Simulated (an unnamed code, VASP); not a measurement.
# Cross-check of Ga16P15N between VASP and the unnamed code

Wanted: the spread between two codes on one cell, functional and k mesh. The cell is generated by rule, not measured, and may not be a known phase. The cell is taken from a series of runs on this material, whose earlier steps may have relaxed, scaled, displaced or heated it; both programs get it as it stands.

Main program and level: unnamed code; plane waves, with VASP 6.6.1 beside it; LDA.

### 1. The starting structure

Symmetry: I-43m, No. 217, cubic system. Conventional cell: a = 10.660 Å, b = 10.660 Å, c = 10.660 Å, α = 90.00°, β = 90.00°, γ = 90.00°. Nearest to Ga lie 4 P at 2.31 to 2.34 Å. Nearest to Ga lie 1 N at 2.01 Å and 3 P at 2.36 Å. Nearest to P lie 4 Ga at 2.34 Å. Nearest to P lie 4 Ga at 2.31 to 2.36 Å. N has 4 Ga at 2.01 Å nearest. It derives from GaP. Farther neighbours and most contacts between anions are not listed.

### 2. VASP: single point, LDA, pair 1

A single point takes one fixed geometry, so differences don't come from the geometry; what else differs is listed under the comparison.

Lines of VASP's logs that name or quote its potential files are left out.

Input file INCAR:

```
SYSTEM = Ga16P15N
PREC = Accurate
ENCUT = 520
EDIFF = 1E-06
NELM = 120
ISMEAR = -1
SIGMA = 0.02
LREAL = Auto
ALGO = Normal
GGA = PW92
NBANDS = 168
LORBIT = 11
LWAVE = .FALSE.
LCHARG = .FALSE.
ISIF = 2
LASPH = .TRUE.
GGA_COMPAT = .FALSE.
EFERMI = MIDGAP
KPAR = 4
```

Input file POSCAR:

```
Ga16P15N
1.0
   -5.3297628509      5.3297628509     -5.3297628509
    5.3297628509      5.3297628509      5.3297628509
    5.3297628509     -5.3297628509     -5.3297628509
Ga P N
16 15 1
Direct
    0.0023774915      0.9972391928      1.0000000000
    0.2527608072      0.5027608072      0.2551382986
    0.5000000000      0.9972391928      0.5023774915
    0.7551382986      0.5027608072      0.7527608072
    0.7472391928      0.2523774915      1.0000000000
    0.0023774915      0.7500000000      0.2472391928
    0.2448617014      0.2476225085      0.4976225085
    0.5000000000      0.7500000000      0.7820947147
    0.5000000000      0.5320947147      0.0000000000
    0.7179052853      0.9679052853      0.2179052853
    0.9976225085      0.4948617014      0.4976225085
    0.2527608072      0.0051382986      0.7527608072
    0.2820947147      0.7500000000      0.0000000000
    0.5000000000      0.2523774915      0.2472391928
    0.7472391928      0.7500000000      0.5023774915
    0.9976225085      0.2476225085      0.7448617014
    0.0000000000      0.2500000000      0.0000000000
    0.2548749376      0.7500000000      0.2449427124
    0.5000000000      0.2500000000      0.5000000000
    0.7449427124      0.7500000000      0.7548749376
    0.7449427124      0.5048749376      0.0000000000
    0.9900677748      0.9951250624      0.2451250624
    0.2550572876      0.5050572876      0.5099322252
    0.5000000000      0.9949427124      0.7548749376
    0.7451250624      0.2400677748      0.2451250624
    0.0000000000      0.7500000000      0.5000000000
    0.2550572876      0.2599322252      0.7550572876
    0.2548749376      0.9949427124      0.0000000000
    0.5000000000      0.5048749376      0.2449427124
    0.7451250624      0.9951250624      0.4900677748
    0.0099322252      0.5050572876      0.7550572876
    0.5000000000      0.7500000000      0.0000000000
```

Input file KPOINTS:

```
Automatic mesh
0
Gamma
4 4 4
0 0 0
```

Potentials, in the order of the species: Ga_d, P and N (LDA family, release 64).

Command:

```console
mpirun -np 4 vasp_std
```

Numbers of over 12 decimals in the logs are rounded to 6 here.

The log of the run:

```text
[banner, memory and clock lines left out]
running    4 mpi-ranks, on    1 nodes
[...]
|                                                                             |
|               ----> ADVICE to this user running VASP <----                  |
|                                                                             |
|     You enforced a specific xc type in the INCAR file but a different       |
|     [... a line on the potential file left out ...]
|     I HOPE YOU KNOW WHAT YOU ARE DOING!                                     |
|                                                                             |

 LDA part: xc-table for (Slater(with rela. corr.)+PW92), standard interpolation
 POSCAR, INCAR and KPOINTS ok, starting setup
[...]
entering main loop
       N       E                     dE             d eps       ncg     rms          rms(c)
DAV:   1     0.385552145858E+04    0.38555E+04   -0.11543E+05  2880   0.263E+03
DAV:   2     0.826866603282E+03   -0.30287E+04   -0.29110E+04  2688   0.792E+02
DAV:   3    -0.613837373622E+02   -0.88825E+03   -0.83343E+03  3264   0.262E+02
DAV:   4    -0.167148052962E+03   -0.10576E+03   -0.10327E+03  3144   0.856E+01
[...]
DAV:  17    -0.169615841266E+03    0.94084E-05   -0.10869E-04  2848   0.278E-02    0.137E-02
DAV:  18    -0.169615842101E+03   -0.83528E-06   -0.12012E-05  3232   0.207E-02    0.952E-03
DAV:  19    -0.169615841622E+03    0.47892E-06   -0.29866E-06  2032   0.626E-03
   1 F= -.16961584E+03 E0= -.16961584E+03  d E =-.236894E-11
```

Parts of OUTCAR (step 2):

```text
  Total        0.4215992      0.4215992      0.4215992      0.0000000      0.0000000     -0.0000000
  in kB        1.1153900      1.1153900      1.1153900      0.0000000      0.0000000     -0.0000000
  external PRESSURE =       1.1153900 kB  Pullay stress =       0.0000000 kB

 POSITION                                       TOTAL-FORCE (eV/Angst)
 -----------------------------------------------------------------------------------
      5.30238      5.32772      5.30238        -0.000998      0.001597     -0.000998
      2.69227      2.66692     -0.02739         0.000998     -0.001597     -0.000998
      5.32772      5.30238     -0.02739         0.001597     -0.000998     -0.000998
      2.66692      2.69227     -5.35715        -0.001597      0.000998     -0.000998
     -2.63750      5.32772     -2.63750         0.000998      0.001597      0.000998
      5.30238      2.69227      2.66692        -0.000998      0.000998     -0.001597
      2.66692     -0.02739     -2.63750        -0.001597     -0.000998      0.000998
      5.50082      2.49382     -2.83594        -0.014676      0.014676      0.014676
      0.17106      5.50082      0.17106        -0.014676     -0.014676     -0.014676
      2.49382      7.82359      0.17106         0.014676      0.014676     -0.014676
     -0.02739      5.30238     -5.33181        -0.000998     -0.000998      0.001597
      2.69227     -2.63750     -5.33181         0.000998      0.000998      0.001597
      2.49382      5.50082      2.49382         0.014676     -0.014676      0.014676
     -0.00204      2.69227     -2.63750         0.001597      0.000998      0.000998
[...]
-----------------------------------------------------------------------------------
    total drift:                               -0.000039     -0.000056      0.000039

  FREE ENERGIE OF THE ION-ELECTRON SYSTEM (eV)
  ---------------------------------------------------
  free  energy   TOTEN  =      -169.6158416219 eV

  energy  without entropy=     -169.6158416219  energy(sigma->0) =     -169.61584162

[... 3 further parts left out ...]
[key lines of the parts left out:]
E-fermi :   5.4612
```

The run ends at a pressure of 0.11 GPa, with forces up to 0.025 eV/Å.

### 3. The unnamed code: single point, LDA, pair 1

The unnamed code runs on its default PAW (the set named soft_2) files.

The same cell, functional (in two slightly different forms), mesh and smearing now go to the unnamed code, which takes its cutoff from its data sets.

Input file input.yaml:

```yaml
crystal:
  lattice:
    - [-5.3297628509, 5.3297628509, -5.3297628509]
    - [5.3297628509, 5.3297628509, 5.3297628509]
    - [5.3297628509, -5.3297628509, -5.3297628509]
  atoms:
    - { symbol: Ga, position: [0.0023774915, -0.0027608072, 0.0] }
    - { symbol: Ga, position: [0.2527608072, 0.5027608072, 0.2551382986] }
    - { symbol: Ga, position: [0.5, -0.0027608072, 0.5023774915] }
    - { symbol: Ga, position: [0.7551382986, 0.5027608072, 0.7527608072] }
    - { symbol: Ga, position: [0.7472391928, 0.2523774915, 0.0] }
    - { symbol: Ga, position: [0.0023774915, 0.75, 0.2472391928] }
    - { symbol: Ga, position: [0.2448617014, 0.2476225085, 0.4976225085] }
    - { symbol: Ga, position: [0.5, 0.75, 0.7820947147] }
    - { symbol: Ga, position: [0.5, 0.5320947147, 0.0] }
    - { symbol: Ga, position: [0.7179052853, -0.0320947147, 0.2179052853] }
    - { symbol: Ga, position: [-0.0023774915, 0.4948617014, 0.4976225085] }
    - { symbol: Ga, position: [0.2527608072, 0.0051382986, 0.7527608072] }
    - { symbol: Ga, position: [0.2820947147, 0.75, 0.0] }
    - { symbol: Ga, position: [0.5, 0.2523774915, 0.2472391928] }
    - { symbol: Ga, position: [0.7472391928, 0.75, 0.5023774915] }
    - { symbol: Ga, position: [-0.0023774915, 0.2476225085, 0.7448617014] }
    - { symbol: P, position: [0.0, 0.25, 0.0] }
    - { symbol: P, position: [0.2548749376, 0.75, 0.2449427124] }
    - { symbol: P, position: [0.5, 0.25, 0.5] }
    - { symbol: P, position: [0.7449427124, 0.75, 0.7548749376] }
    - { symbol: P, position: [0.7449427124, 0.5048749376, 0.0] }
    - { symbol: P, position: [-0.0099322251, -0.0048749376, 0.2451250624] }
    - { symbol: P, position: [0.2550572876, 0.5050572876, 0.5099322251] }
    - { symbol: P, position: [0.5, -0.0050572876, 0.7548749376] }
    - { symbol: "N", position: [0.5, 0.75, 0.0] }
    - { symbol: P, position: [0.7451250624, 0.2400677749, 0.2451250624] }
    - { symbol: P, position: [0.0, 0.75, 0.5] }
    - { symbol: P, position: [0.2550572876, 0.2599322251, 0.7550572876] }
    - { symbol: P, position: [0.2548749376, -0.0050572876, 0.0] }
    - { symbol: P, position: [0.5, 0.5048749376, 0.2449427124] }
    - { symbol: P, position: [0.7451250624, -0.0048749376, 0.4900677749] }
    - { symbol: P, position: [0.0099322251, 0.5050572876, 0.7550572876] }
kpoints:
  mp_grid: { grid: [4, 4, 4] }
  band_path:
    path:
      - [[0.0, 0.0, 0.0], [0.5, 0.0, 0.0]]
      - [[0.0, 0.5, 0.0], [0.0, 0.0, 0.0], [0.0, 0.0, 0.5]]
      - [[0.5, 0.5, 0.5], [0.0, 0.0, 0.0]]
    npoints: 10
hamiltonian:
  xc: lda
scf:
  occupations: { method: fermi_dirac, width: 0.02 }
  n_extra_bands: 14
output:
  eigenvalues: true
  write_density: true
  write_potential: true
  elf: true
  volumetric_format: npy
```

Command:

```console
dft run input.yaml --threads 3 --pin off --max-ram 92160MiB --backend cuda --devices 1 --max-vram 13GiB --events-out ev --progress --plain --runs-dir out
```

The log of the run:

```text
scf.n_extra_bands = 14 over 144 filled bands (N_el = 288.0): the run solves 158 bands
GPUs: using 1 of 1 available (devices: 1).
Engine: dft, x86_64-unknown-linux-gnu
Pseudopotentials: kind: paw
Pseudopotential: Ga, paw, valence charge 13, recommended cutoff 420 eV (normal), Ga.paw
Pseudopotential: P, paw, valence charge 5, recommended cutoff 420 eV (normal), P.paw
Pseudopotential: N, paw, valence charge 5, recommended cutoff 420 eV (normal), N.paw
Functional definition: SPW92
  exchange = slater_x
  correlation = pw_c
device memory: the entry about to start is reckoned to put 8.4 GiB on a device that reports 47.3 GiB free (of which the cap on the GPU budget leaves the run 13.0 GiB)
GPU FFT provider: cuFFT
GPU libraries: cuBLAS 13.8.2, cuFFT 12.4.0, cuSOLVER 12.3.4
Crystal: 32 atoms, lattice volume = 605.597 Å³
Basis set: ecut = 420 eV, 11849 PW (Γ)
Bands: 158, of which v1, the nominal top of the filled ones, is band 144 counted from 1 (143 counted from 0)
Symmetry: 24 space group operations
Space group: I-43m (ITA 217), of the structure as read, at distance tolerance 8.5e-5 Å
k-points: 8 of 64 (time reversal used)
Non-local potential: Ga, projectors of the file, l = 0: 2, l = 1: 2, l = 2: 3, l = 3: 1
Non-local potential: P, projectors of the file, l = 0: 2, l = 1: 2, l = 2: 2
Non-local potential: N, projectors of the file, l = 0: 2, l = 1: 2, l = 2: 1
PAW form: soft (Blöchl's): semilocal exchange-correlation on the pseudo side does not see the compensation charge
PAW frozen core: Ga, regenerated for the run's functional, and the local potential with it (the file was generated under x = pbe(κ = 0.804, μ = 0.219515), c = pbe(β = 0.066725))
PAW frozen core: P, regenerated for the run's functional, and the local potential with it (the file was generated under x = pbe(κ = 0.804, μ = 0.219515), c = pbe(β = 0.066725))
PAW frozen core: N, regenerated for the run's functional, and the local potential with it (the file was generated under x = pbe(κ = 0.804, μ = 0.219515), c = pbe(β = 0.066725))
PAW one-centre angular grid: Ga, 590 points (default); XC on 64 Gauss nodes
PAW one-centre angular grid: P, 110 points (default); XC on 64 Gauss nodes
PAW one-centre angular grid: N, 110 points (default); XC on 64 Gauss nodes
Initial density: superposition of atomic densities (neutral atoms: chi_scale 0, normalization atom), corrected by the library's trained network
Initial wavefunctions: pseudopotential atomic-orbital guess
GPU buffer pool allocated for 262144 grid points (all kernels)
GPU transforms: local potential and band sums: pruned to the plane-wave sphere, on 64×64×64
Functional: x = slater, c = lda
SCF iter   1: F=—  HF=-70587.592359 eV  |F-HF|=—  |Δ(HF+E_count)|=         —  Δρ=7.38e-3  dr2=2.90e-1  ethr=1.77e-3  ⟨swp⟩=7.8  Hψ=5326  notcnv=0  defer=1
preconditioner: auto → Resta (q_TF=auto, 2.410 Å⁻¹)  ε∞=4.8  [insulator: Δε(μ)=0.907 eV  Ē_g=13.151 eV  σ=0.020 eV  W_gap=1.00  n_scr=140 (ndim 8)  ℏωp=25.6 eV  f_vac=0.006  D(μ)=0.00/eV (n_scr^D=0)  ε∞_Penn≈4.8]
SCF iter   2: F=—  HF=-70587.520572 eV  |F-HF|=—  |Δ(HF+E_count)|=   7.18e-2  Δρ=3.40e-3  dr2=6.33e-2  ethr=1.01e-4  ⟨swp⟩=2.6  Hψ=2752  notcnv=0  defer=63
SCF iter   3: F=—  HF=-70587.508357 eV  |F-HF|=—  |Δ(HF+E_count)|=   1.22e-2  Δρ=1.81e-3  dr2=2.15e-2  ethr=2.20e-5  ⟨swp⟩=3.0  Hψ=2452  notcnv=0  defer=63
SCF iter   4: F=—  HF=-70587.504918 eV  |F-HF|=—  |Δ(HF+E_count)|=   3.44e-3  Δρ=4.10e-4  dr2=8.88e-4  ethr=7.48e-6  ⟨swp⟩=2.9  Hψ=2513  notcnv=0  defer=63
SCF iter   5: F=—  HF=-70587.503750 eV  |F-HF|=—  |Δ(HF+E_count)|=   1.17e-3  Δρ=1.29e-4  dr2=9.73e-5  ethr=3.08e-7  ⟨swp⟩=2.6  Hψ=2455  notcnv=0  defer=63
SCF iter   6: F=—  HF=-70587.504387 eV  |F-HF|=—  |Δ(HF+E_count)|=   6.37e-4  Δρ=4.52e-5  dr2=1.76e-5  ethr=3.38e-8  ⟨swp⟩=2.1  Hψ=2380  notcnv=0  defer=63
SCF iter   7: F=—  HF=-70587.504386 eV  |F-HF|=—  |Δ(HF+E_count)|=   1.16e-6  Δρ=1.46e-5  dr2=1.43e-6  ethr=6.10e-9  ⟨swp⟩=2.0  Hψ=2371  notcnv=0  defer=63
SCF iter   8: F=-70587.504386 eV  HF=-70587.504386 eV  |F-HF|=2.08e-8  |Δ(HF+E_count)|=   2.47e-7  Δρ=3.43e-6  dr2=8.53e-8  ethr=3.47e-11  ⟨swp⟩=9.2  Hψ=6475  notcnv=0
SCF 1 converged in 8 iterations: F = -70587.504386 eV  dr2 = 8.53e-8
  greatest PAW one-centre occupation: 0.995 electrons in one spin orbital (limit 2), on the Ga atom at site 8 (counted from 0), in its partial waves of l = 2
device memory: the entry about to start is reckoned to put 6.8 GiB on a device that reports 53.3 GiB free (of which the cap on the GPU budget leaves the run 13.0 GiB)
NSCF: frozen V_eff on 43 k-points
SCF converged after 8 iterations
Free energy (F): -70587.504386 eV
Harris-Foulkes:  -70587.504386 eV  (|F-HF|=2.08e-8)
Internal energy: -70587.504386 eV  (E = F + TS)
E sigma→0 (E₀):  -70587.504386 eV
Fermi energy:    7.968181 eV
--- Per-component energies (eV) ---
  E_band       = -885.324348
  E_kinetic    = 3061.905542
  E_local      = -34991.479003  (includes V_loc(G=0)·N_el)
  E_nonlocal   = 7408.269704
  E_hartree    = 16172.135201
  E_xc         = -2088.109778
  E_vxc        = -1939.824060  (∫ρ·V_xc dr)
  E_paw        = -38825.790632  (= ΣΔE_a)
  E_vpaw       = -6768.462484  (= ΣTr[D̂ρ^β])
  E_aug_tail   = -0.001887  (compensation charges beyond the density's cutoff)
  E_ewald      = -21353.929528
  E_core_change = 29.495995  (= ΣΔE_core)
  E_smearing   = -0.000000  (= −TS)
  E_closure    = -0.000000  (closes the sum)
  Σ components = -70587.504386   (vs F -70587.504386, Δ=0.00e0)
--- Band table (eV; the first three rows and the last of 8) ---
  k-point 0: bands = [... 140 lower, 6.4047, 7.4740, 7.4740, 7.4740, 8.4350, 8.8544, 8.8544, 9.2066, ... 10 higher]
  k-point 1: bands = [... 140 lower, 6.4718, 6.7791, 7.0718, 7.4234, 8.9093, 9.1553, 9.2036, 9.5541, ... 10 higher]
  k-point 2: bands = [... 140 lower, 6.1201, 6.1403, 6.9921, 7.3390, 9.1826, 9.6424, 9.6744, 9.8127, ... 10 higher]
  k-point 7: bands = [... 140 lower, 6.3802, 6.3802, 6.4967, 6.4967, 8.5241, 9.2767, 9.2767, 9.2767, ... 10 higher]
```

Wall time 9.5 s (1 × NVIDIA H100 80GB HBM3 (shared by up to 6 runs) with 3 threads of AMD EPYC 7R13 (Zen 3), shared host); peak memory 1.3 GiB.

### 4. Comparison

Known differences besides the potentials themselves: the cutoff is 420 eV in the unnamed code and 520 eV in VASP (PREC = Accurate, projectors in real space); VASP's log shows a relativistic correction to its local exchange, the unnamed code's none. Total energies have different zeros and are not compared.

The two programs side by side:

```
              quantity  unnamed  VASP  difference
gap on the k mesh (eV)   0.961  0.970      -0.009
```

A gap on the mesh is an upper bound, since the band edges may lie between its points.

(Part 1 of 2 ends here.)

[Lines on the potential files, build, host, timing and source positions are cut from VASP's logs without a mark.]

[Logs are printed without paths, hosts, clocks, repeated set-up lines and the standing remarks that a program may print on its own settings, such as how far it seeks lower states.]

[Hosts, paths, dates, database ids (printed as entryN), source tags and the programs' standing remarks are cut or masked in the printed files.]

[VASP runs that did not converge can be left out without a line of their own.]
